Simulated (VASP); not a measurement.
These are PBEsol GGA, VASP's PBE PAW potentials (set 64) (plane waves; VASP) values and carry that method's errors.

A VASP calculation is set up with these files.

File KPOINTS:
```
Automatic mesh
0
Gamma
12 12 12
0 0 0
```

File POSCAR:
```
InN
1
    0.0000000000     2.5694027022     2.4945657303
    2.4945657303     0.0000000000     2.4945657303
    2.4945657303     2.5694027022     0.0000000000
In N
1 1
Direct
  0.0000000000   0.0000000000   0.0000000000
  0.2500000000   0.2500000000   0.2500000000
```

**INCAR**
```
SYSTEM = InN
PREC = Accurate; ENCUT = 600; LREAL = .FALSE.
LASPH = .TRUE.
EDIFF = 1E-7; NELM = 100; ALGO = Normal
LMAXMIX = 4
ISMEAR = 1; SIGMA = 0.1
GGA = PS
ISIF = 2
LWAVE = .FALSE.; LCHARG = .FALSE.
```

POTCAR, in this order: In_d N (PBE.64 set). Program: vasp_std.

Unless said otherwise, spin-orbit coupling is left out, though it shifts the bands of the heavy elements here.

Question: Estimate the energy per atom (σ→0), pressure, band gap (on the k-mesh).

Answer: 
- energy per atom (σ→0): -5.773 eV/atom
- band gap (on the k-mesh): none (metal, semimetal or under 0.01 eV)
- pressure: -3.83 GPa

**OSZICAR**
```
...
DAV:   8    -0.115493149794E+02    0.19588E-01   -0.10326E-01  5078   0.300E+00    0.534E-01
DAV:   9    -0.115449307322E+02    0.43842E-02   -0.83907E-03  7071   0.190E+00    0.233E-01
DAV:  10    -0.115451824097E+02   -0.25168E-03   -0.10473E-03  4553   0.355E-01    0.772E-02
DAV:  11    -0.115451776751E+02    0.47346E-05   -0.49182E-05  6147   0.112E-01    0.114E-02
DAV:  12    -0.115451778808E+02   -0.20569E-06   -0.16058E-05  4943   0.433E-02    0.104E-02
DAV:  13    -0.115451771259E+02    0.75485E-06   -0.25980E-06  6230   0.291E-02    0.300E-03
DAV:  14    -0.115451770975E+02    0.28405E-07   -0.17494E-07  3502   0.448E-03
   1 F= -.11545177E+02 E0= -.11545216E+02  d E =0.117315E-03
```

The compound is InN in the zinc blende structure, a metastable form; wurtzite is the usual one. This cell was strained or had an atom moved on purpose.
